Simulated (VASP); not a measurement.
```xyz
2
Lattice="1.8615 -3.2242 0.0000 1.8615 3.2242 0.0000 0.0000 0.0000 5.8446" Properties=species:S:1:pos:R:3 pbc="T T T"
Y      1.8615     1.0747     1.4611
Y      1.8615    -1.0747     4.3834
```

The base run (VASP): PBE GGA, plane waves, VASP's PBE PAW potentials (set 64). Settings: 400 eV cut-off, 10×10×6 Γ-centred mesh, first-order Methfessel-Paxton smearing of 0.10 eV, potentials Y_sv.

One setting is varied; ΔE counts from the most expensive setting. The base run took about 20 core-seconds. Times come from single runs on busy shared machines, so they are rough: good to a factor of about 2.

The pressure holds a Pulay error that falls with the cut-off, as the column shows.

```json
[
 {"setting": "ENCUT = 150", "cost over the base run": "within a factor of 2", "electronic steps": "17", "ΔE (meV/atom)": "-0.9", "pressure (GPa)": "-12.30"},
 {"setting": "ENCUT = 350", "cost over the base run": "within a factor of 2", "electronic steps": "14", "ΔE (meV/atom)": "-0.1", "pressure (GPa)": "-2.61"},
 {"setting": "base run", "cost over the base run": "reference", "electronic steps": "14", "ΔE (meV/atom)": "0.0", "pressure (GPa)": "-2.61"},
 {"setting": "ENCUT = 450", "cost over the base run": "within a factor of 2", "electronic steps": "14", "ΔE (meV/atom)": "-0.1", "pressure (GPa)": "-2.61"},
 {"setting": "ENCUT = 500", "cost over the base run": "within a factor of 2", "electronic steps": "14", "ΔE (meV/atom)": "-0.1", "pressure (GPa)": "-2.60"},
 {"setting": "ENCUT = 550", "cost over the base run": "within a factor of 2", "electronic steps": "14", "ΔE (meV/atom)": "-0.1", "pressure (GPa)": "-2.59"},
 {"setting": "ENCUT = 650", "cost over the base run": "about 2 times", "electronic steps": "14", "ΔE (meV/atom)": "-0.1", "pressure (GPa)": "-2.60"},
 {"setting": "ENCUT = 750", "cost over the base run": "about 3 times", "electronic steps": "14", "ΔE (meV/atom)": "0.0", "pressure (GPa)": "-2.60"}
]
```

Left out are runs that failed, have no time on record or changed the cell.

The compound is Y in the hcp structure. The cell was not relaxed at this level.
